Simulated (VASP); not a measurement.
Consider the following.

```
CELL_PARAMETERS angstrom
      1.26797    -2.17928     0.00000
      1.26797     2.17928     0.00000
      0.00000     0.00000     3.99937
ATOMIC_POSITIONS crystal
  Co 0.33333 0.66667 0.25000
  Co 0.69407 0.36073 0.75000
```
Starting moments (μB, in the order of the record's atoms Co Co): 1.8 1.8.

Computed with PBE GGA, VASP's PBE PAW potentials (set 64) (plane waves; VASP 6.6.1). Numerical set-up: 400 eV cut-off, 15×15×8 Γ-centred mesh, first-order Methfessel-Paxton smearing of 0.10 eV, potentials Co.

Problem. Estimate the cell moment, energy per atom (σ→0), pressure, largest force, band gap (on the k-mesh) with the smallest direct gap where there is one.

Solution. 
```
Item                                                        Result
------------------------  ----------------------------------------
band gap (on the k-mesh)  none (metal, semimetal or under 0.01 eV)
cell moment                                                3.26 μB
energy per atom (σ→0)                               -7.029 eV/atom
pressure                                                 -4.33 GPa
largest force                                           0.171 eV/Å
```

Problem. Give the moment on each site (PAW-sphere projection).

Solution. 
```tsv
site	moment (μB)
Co1	1.65
Co2	1.65
```

The compound is Co in the hcp structure. The cell was not relaxed at this level, atoms are displaced from their ideal sites.
